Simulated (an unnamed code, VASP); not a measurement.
## Cross-check of Si31O64 (V_Si) between VASP and the unnamed code

Aim: how closely do two programs agree when they are given the same cell, functional and k mesh? The cell is taken from a series of runs on this material, whose earlier steps may have relaxed, scaled, displaced or heated it; both programs get it as it stands.

Calculated with the unnamed code; plane waves, with VASP 6.6.1 beside it; r2SCAN.

**1. The structure**

The cell holds 95 atoms: 31 Si and 64 O. Its edges and angles: a = 9.926 Å, b = 9.926 Å, c = 11.836 Å, α = 53.4°, β = 53.4°, γ = 73.2°. It derives from SiO2 (SiO2 (P4_2/mnm)). Nearest the centre at fractional (0.500, 0.500, 0.500): O47 at 1.91 Å, O45 at 1.91 Å, O86 at 1.91 Å, O84 at 1.91 Å, O82 at 1.91 Å, O88 at 1.92 Å, Si6 at 2.52 Å, Si26 at 2.52 Å. The cell carries charge −4.

**2. VASP: single point, r2SCAN**

With cell and atoms fixed, the geometry can't cause a difference; cores, projectors, grids and the points listed under the comparison can.

Lines of VASP's logs that name or quote its potential files are left out.

File INCAR:

```
SYSTEM = Si31O64
PREC = Accurate
ENCUT = 580
EDIFF = 1E-06
NELM = 120
ISMEAR = -1
SIGMA = 0.01
LREAL = Auto
ALGO = Normal
METAGGA = R2SCAN
LASPH = .TRUE.
NELECT = 512
NBANDS = 328
LORBIT = 11
LWAVE = .FALSE.
LCHARG = .FALSE.
ISIF = 2
ISYM = 0
GGA_COMPAT = .FALSE.
EFERMI = MIDGAP
LMIXTAU = .TRUE.
KPAR = 4
```

File POSCAR:

```
Si31O64
1.0
    0.0000000000      8.3695907132      5.3368094992
    8.3695907132      0.0000000000      5.3368094992
    8.3695907132      8.3695907132      0.0000000000
Si O
31 64
Direct
    0.0001588516      0.0002487179      0.0000473508
    0.2495246813      0.2496145476      0.2506824188
[... 1 atom line left out ...]
    0.3790258803      0.3791157466      0.3738734550
[... 1 atom line left out ...]
    0.2640919248      0.2641817911      0.7361213856
[... 1 atom line left out ...]
    0.3790180061      0.3791078724      0.8685130385
[... 1 atom line left out ...]
    0.2507550553      0.7496569451      0.2523213526
[... 1 atom line left out ...]
    0.3843924812      0.8673397268      0.3744025768
[... 1 atom line left out ...]
    0.2507506244      0.7496525142      0.7477733490
    0.1330678428      0.6160150884      0.6256921247
[... 2 atom lines left out ...]
    0.7495670788      0.2508449216      0.2523213526
[... 1 atom line left out ...]
    0.8672498605      0.3844823474      0.3744025768
[... 1 atom line left out ...]
    0.7495626480      0.2508404907      0.7477733490
    0.6159252221      0.1331577090      0.6256921247
[... 2 atom lines left out ...]
    0.7362257784      0.7363156447      0.2639733159
    0.6212996971      0.6213895634      0.1315816630
[... 2 atom lines left out ...]
    0.6212918229      0.6213816892      0.6262212465
[... 10 atom lines left out ...]
    0.2500098327      0.2500996990      0.9053333395
[... 1 atom line left out ...]
    0.2499835610      0.2500734272      0.5951062742
    0.0270639419      0.2209365054      0.8762587217
    0.2595627635      0.4681628612      0.6363244654
    0.2208466391      0.0271538082      0.8762587217
    0.4680729949      0.2596526298      0.6363244654
[... 1 atom line left out ...]
    0.2489307544      0.7515344771      0.4027387889
[... 4 atom lines left out ...]
    0.2203171572      0.5293776684      0.3755842546
    0.4710543854      0.7800918688      0.1248144502
    0.9939867722      0.5018409741      0.6540295031
[... 2 atom lines left out ...]
    0.2488730924      0.7514768151      0.5973559126
[... 2 atom lines left out ...]
    0.2203157007      0.5293531842      0.8752802513
    0.4710299012      0.7800904123      0.6245104470
[... 1 atom line left out ...]
    0.7514446108      0.2490206207      0.4027387889
[... 2 atom lines left out ...]
    0.5292878021      0.2204070235      0.3755842546
    0.7800020025      0.4711442516      0.1248144502
[... 2 atom lines left out ...]
    0.5017511078      0.9940766384      0.6540295031
[... 1 atom line left out ...]
    0.5017154270      0.9941066673      0.8506683322
    0.7513869488      0.2489629587      0.5973559126
    0.5292633179      0.2204055670      0.8752802513
    0.7800005460      0.4711197674      0.6245104470
[... 2 atom lines left out ...]
    0.5001555697      0.5002454360      0.1473803663
    0.7503341423      0.7504240086      0.4049884273
    0.5001760041      0.5002658704      0.3382752049
    0.7503078705      0.7503977368      0.0947613620
    0.5322447083      0.7408448060      0.3637702362
    0.7794710641      0.9733436276      0.1238359798
    0.7407549397      0.5323345746      0.3637702362
    0.9732537613      0.7795609304      0.1238359798
    0.5001416992      0.5002315654      0.6618194966
[... 1 atom line left out ...]
    0.5001621335      0.5002519998      0.8527143353
[... 4 atom lines left out ...]
    0.9722375968      0.7785293849      0.6248637201
```

File KPOINTS:

```
Points of the shifted mesh
8
Reciprocal
 0.2500000000  0.2500000000  0.2500000000 1
 0.2500000000  0.2500000000  0.7500000000 1
 0.2500000000  0.7500000000  0.2500000000 1
 0.2500000000  0.7500000000  0.7500000000 1
 0.7500000000  0.2500000000  0.2500000000 1
 0.7500000000  0.2500000000  0.7500000000 1
 0.7500000000  0.7500000000  0.2500000000 1
 0.7500000000  0.7500000000  0.7500000000 1
```

Potentials, in the order of the species: Si and O (PBE family, release 64).

Command:

```console
$ mpirun -np 8 vasp_std
```

Numbers of over 12 decimals in the logs are rounded to 6 here.

Log:

```text
[banner, memory and clock lines left out]
running    8 mpi-ranks, on    1 nodes
[...]
|                                                                             |
|           W    W    AA    RRRRR   N    N  II  N    N   GGGG   !!!           |
|           W    W   A  A   R    R  NN   N  II  NN   N  G    G  !!!           |
|           W    W  A    A  R    R  N N  N  II  N N  N  G       !!!           |
|           W WW W  AAAAAA  RRRRR   N  N N  II  N  N N  G  GGG   !            |
|           WW  WW  A    A  R   R   N   NN  II  N   NN  G    G                |
|           W    W  A    A  R    R  N    N  II  N    N   GGGG   !!!           |
|                                                                             |
|     For optimal performance we recommend to set                             |
|       NCORE = 2 up to number-of-cores-per-socket                            |
|     NCORE specifies how many cores store one orbital (NPAR=cpu/NCORE).      |
|     This setting can greatly improve the performance of VASP for DFT.       |
[...]
DAV:   5    -0.112002337095E+04   -0.35642E-01   -0.35588E-01  6144   0.115E+00BRMIX: very serious problems
 the old and the new charge density differ
 old charge density:   508.00000 new  512.00000
BRMIX: very serious problems
 the old and the new charge density differ
 old charge density:   508.00000 new  512.00000
BRMIX: very serious problems
 the old and the new charge density differ
 old charge density:   508.00000 new  512.00000
BRMIX: very serious problems
 the old and the new charge density differ
 old charge density:   508.00000 new  512.00000
    0.729E+01
DAV:   6    -0.957855946984E+03    0.16217E+03   -0.20239E+02  5992   0.242E+01    0.386E+01
DAV:   7    -0.883387379185E+03    0.74469E+02   -0.30381E+01  6032   0.137E+01    0.140E+01
DAV:   8    -0.927967322107E+03   -0.44580E+02   -0.22887E+01  5824   0.969E+00    0.800E+00
DAV:   9    -0.880749151232E+03    0.47218E+02   -0.14992E+01  5696   0.756E+00    0.253E+00
[...]
DAV:  17    -0.886725656654E+03   -0.78730E-03   -0.25025E-04  5752   0.485E-02    0.143E-02
DAV:  18    -0.886725694006E+03   -0.37352E-04   -0.38725E-05  6144   0.137E-02    0.956E-03
DAV:  19    -0.886725693098E+03    0.90849E-06   -0.77855E-06  5744   0.742E-03
   1 F= -.88672569E+03 E0= -.88672569E+03  d E =0.000000E+00
```

From OUTCAR (step 2):

```text
  FREE ENERGIE OF THE ION-ELECTRON SYSTEM (eV)
  ---------------------------------------------------
  free  energy   TOTEN  =      -886.7256930979 eV

  energy  without entropy=     -886.7256930979  energy(sigma->0) =     -886.72569310

[... 2 further parts left out ...]
[key lines of the parts left out:]
E-fermi :  11.0405
```

The run ends at a pressure of 13.93 GPa, with forces up to 0.092 eV/Å.

**3. The unnamed code: single point, r2SCAN**

The unnamed code runs on its PAW soft_1 files.

The same cell, functional, mesh and smearing now go to the unnamed code.

File input.yaml:

```yaml
crystal:
  checkpoint: "../qm4.relax.run"
  host: checkpoint
total_charge: -4
basis:
  ecutwfc: 500
  xc_grid: 2
hamiltonian:
  xc: r2scan
  pseudopotentials: { kind: paw, paw: { folder: soft_1 } }
kpoints:
  mp_grid: { grid: [2, 2, 2], shift: [0.5, 0.5, 0.5] }
scf:
  occupations: { method: fermi_dirac, width: 0.01 }
  max_iter: 80
output:
  forces: true
  eigenvalues: true
  charged_corrections:
    epsilon: [3.41, 3.41, 3.58]
    static_epsilon: [11.6, 11.6, 9.01]
    defect_position: [0.5, 0.5, 0.5]
  eigenstates: { localisation: true }
  populations: true
checkpoint:
  read: "../qm4.relax.run"
  write: "../qm4.point.run"
  compress: false
  write_wavefunctions: false
  write_every: 100000
```

Command:

```console
$ dft run input.yaml --threads 4 --pin off --max-ram 15073MiB --backend cpu --events-out ev --progress --plain --runs-dir out
```

Log:

```text
Warning: at least one further symmetry operation maps every atom of the structure, as the run holds it, onto an atom to within 1.64e-5 (fractional), and is not used: to satisfy it, and what else the atoms miss by up to 2.00e-5, twice crystal.symmetry.tolerance (1.0e-5), an atom would have to move by the tolerance or more, and atoms are only ever moved by less. The run uses 1 unitary operations. The run imposes no operation that its atoms and lattice do not hold. Figures that only the operations left out would make equal are not made equal, and some can differ by far more than the structure misses those operations by: [rest of the remark cut]
crystal.checkpoint: the structure is that of <dir>, a `relax` run, at its step 6: its result, under r2scan at a charge of -4 e; 95 atoms read, 0 with a starting moment; crystal.structure_sha256 for this input is
Engine: dft, aarch64-unknown-linux-gnu
Pseudopotentials: kind: paw
Pseudopotential: Si, paw, valence charge 4, recommended cutoff 500 eV (meta_gga), soft_1/Si.paw
Pseudopotential: O, paw, valence charge 6, recommended cutoff 500 eV (meta_gga), soft_1/O.paw
Functional definition: r2SCAN
  parameter k0 = 0.174
  parameter k1 = 0.065
  parameter a1 = 4.9479
  exchange = r2scan_x(k0 = k0, k1 = k1, a1 = a1)
  correlation = r2scan_c
Crystal: 95 atoms, lattice volume = 747.688 Å³
Basis set: ecut = 500 eV, 18959 PW (Γ), exchange–correlation on 150×150×180 points (8 copies of the dense FFT grid, shifted against one another)
Bands: 351, of which v1, the nominal top of the filled ones, is band 256 counted from 1 (255 counted from 0)
Symmetry: 1 space group operations
Space group: P1 (ITA 1), of the structure as read, at distance tolerance 9.1e-5 Å
k-points: 4 of 8 (time reversal used)
Non-local potential: Si, projectors of the file, l = 0: 2, l = 1: 2, l = 2: 1
Non-local potential: O, projectors of the file, l = 0: 2, l = 1: 2, l = 2: 1
PAW form: soft (Blöchl's): semilocal exchange-correlation on the pseudo side does not see the compensation charge
PAW frozen core: Si, regenerated for the run's functional (the file was generated under x = pbe(κ = 0.804, μ = 0.219515), c = pbe(β = 0.066725))
PAW frozen core: O, regenerated for the run's functional (the file was generated under x = pbe(κ = 0.804, μ = 0.219515), c = pbe(β = 0.066725))
PAW one-centre angular grid: Si, 302 points (default); XC on 160 Gauss nodes
PAW one-centre angular grid: O, 302 points (default); XC on 160 Gauss nodes
Initial density: read from a saved state, or passed on in memory by an earlier SCF of this step, an earlier step, the calling program or the single point that the run made first
Initial wavefunctions: pseudopotential atomic-orbital guess — the wavefunctions supplied were not used: k-point sampling differs
Functional: x = r2scan, c = r2scan; τ floored in thin density (d = 2e-4 eV/Å³)
iter 1 solved again at ethr=1.54e-7 eV; its pass at ethr=3.10e-3 eV (dr2=7.88e-4 eV) is discarded
SCF iter   1: F=—  HF=-56256.091593 eV  |F-HF|=—  |Δ(HF+E_count)|=         —  Δρ=4.54e-4  dr2=9.42e-4  dr2_τ=7.88e-5  ethr=1.54e-7  ⟨swp⟩=13.0  Hψ=14679  notcnv=0  defer=22
preconditioner: auto → Resta (q_TF=auto, 2.561 Å⁻¹)  ε∞=3.3  [insulator: Δε(μ)=6.548 eV  Ē_g=20.054 eV  σ=0.010 eV  W_gap=1.00  n_scr=200 (ndim 8)  ℏωp=30.7 eV  f_vac=0.001  D(μ)=0.00/eV (n_scr^D=0)  ε∞_Penn≈3.3]
SCF iter   2: F=—  HF=-56256.091403 eV  |F-HF|=—  |Δ(HF+E_count)|=   1.90e-4  Δρ=1.74e-4  dr2=9.19e-5  dr2_τ=1.64e-5  ethr=1.54e-7  ⟨swp⟩=2.0  Hψ=2380  notcnv=0  defer=13
SCF iter   3: F=—  HF=-56256.092118 eV  |F-HF|=—  |Δ(HF+E_count)|=   7.15e-4  Δρ=7.02e-5  dr2=1.43e-5  dr2_τ=1.25e-6  ethr=1.79e-8  ⟨swp⟩=2.0  Hψ=2070  notcnv=0  defer=13
SCF iter   4: F=—  HF=-56256.092124 eV  |F-HF|=—  |Δ(HF+E_count)|=   6.35e-6  Δρ=6.97e-6  dr2=2.08e-7  dr2_τ=1.91e-8  ethr=2.78e-9  ⟨swp⟩=3.0  Hψ=2530  notcnv=0  defer=13
SCF iter   5: F=-56256.092124 eV  HF=-56256.092124 eV  |F-HF|=2.19e-8  |Δ(HF+E_count)|=   1.34e-7  Δρ=2.75e-6  dr2=3.50e-8  dr2_τ=4.98e-9  ethr=1.95e-11  ⟨swp⟩=18.8  Hψ=8071  notcnv=0
SCF 1 converged in 5 iterations: F = -56256.092124 eV  dr2 = 3.50e-8
  greatest PAW one-centre occupation: 0.877 electrons in one spin orbital (limit 2), on the O atom at site 78 (counted from 0), in its partial waves of l = 0
SCF converged after 5 iterations
Free energy (F): -56256.092124 eV
Harris-Foulkes:  -56256.092124 eV  (|F-HF|=2.19e-8)
[...]
k-point 3: bands = [... 252 lower, 9.6813, 9.7823, 9.8875, 9.9194, 17.0084, 17.6494, 17.8841, 17.9813, ... 91 higher]
--- Löwdin populations: 95 sites ---
  site symbol       q [e]
     0     Si      2.3781
     1     Si      2.3724
     2     Si      2.3659
     3     Si      2.3564
     4      O      6.7511
     5      O      6.7534
     6      O      6.7506
     7      O      6.7534
     8      O      6.7593
     9      O      6.7567
    10      O      6.7593
    11      O      6.7567
    12     Si      2.3740
    13     Si      2.3551
    14     Si      2.3659
    15     Si      2.3564
    16      O      6.7506
    17      O      6.7474
    18      O      6.7511
    19      O      6.7474
    20      O      6.7645
    21      O      6.8103
    22      O      6.7645
    23      O      6.8103
[...]
87      O      6.7917
    88      O      6.7534
    89      O      6.7598
    90      O      6.7534
    91      O      6.7567
    92      O      6.7593
    93      O      6.7567
    94      O      6.7593
  spilling = 0.012320 (of n_electrons = 512.000000)
```

Run time: 2 min. Hardware: 4 threads of Arm Neoverse V2, shared host; peak memory 6 GiB.

In the SCF lines HF is the Harris–Foulkes energy and dr2 the Hartree energy of the density residual, in eV; the loop may stop once dr2 is under the threshold and the program's other checks hold. Hψ counts applications of the Hamiltonian.

**4. Comparison**

Known differences besides the potentials themselves: VASP keeps PBE cores, the unnamed code makes them for the functional; the cutoff is 500 eV in the unnamed code and 580 eV in VASP (PREC = Accurate, projectors in real space). Total energies have different zeros and are not compared.

Both answers:

| quantity | unnamed code | VASP | difference |
| --- | --- | --- | --- |
| gap on the k mesh (eV) | 6.551 | 6.517 | +0.034 |

Forces on 8 of the 95 atoms, those with the largest forces and the largest differences (eV/Å; atoms numbered as in POSCAR):

| atom | unnamed code x, y, z | VASP x, y, z |
| --- | --- | --- |
| Si8 | 0.000, 0.001, 0.002 | 0.002, 0.002, -0.055 |
| O36 | 0.027, -0.027, 0.001 | 0.054, -0.054, 0.000 |
| O38 | -0.027, 0.028, 0.001 | -0.054, 0.054, 0.000 |
| O82 | 0.021, 0.021, -0.001 | 0.065, 0.065, -0.002 |
| O83 | 0.031, 0.031, 0.005 | 0.046, 0.046, 0.013 |
| O88 | -0.021, -0.020, 0.002 | -0.065, -0.065, 0.002 |
| O93 | 0.027, -0.027, -0.001 | 0.054, -0.054, 0.001 |
| O95 | -0.028, 0.027, -0.001 | -0.054, 0.053, 0.001 |

The forces differ by 16 meV/Å r.m.s., which is 53.3 % of the r.m.s. force of 0.029 eV/Å (both taken over all components). A gap on the mesh is an upper bound, since the band edges may lie between its points. The cell carries a charge of -4 e against a uniform background, so its pressure also hangs on how the neutralising background is counted, and in a defect's cell a gap may be the spacing between its levels.

**5. Outcome**

| Property | Result |
| --- | --- |
| r.m.s. force difference (single point, r2SCAN) | 16 meV/Å |

**Reading.** The r.m.s. force difference is 16 meV/Å (single point, r2SCAN), beyond the 12 meV/Å picked in this series as the mark of a large difference. What causes the difference of the single point, r2SCAN pair stays open here. Such differences can come from data sets, numerical settings and the points named under the comparisons, not from the functional's error against experiment.

[Lines on the potential files, build, host, timing and source positions are cut from VASP's logs without a mark.]

[Logs are printed without paths, hosts, clocks, repeated set-up lines and the standing remarks that a program may print on its own settings, such as how far it seeks lower states.]

[Hosts, paths, dates, database ids (printed as entryN), source tags and the programs' standing remarks are cut or masked in the printed files.]

[VASP runs that did not converge can be left out without a line of their own.]
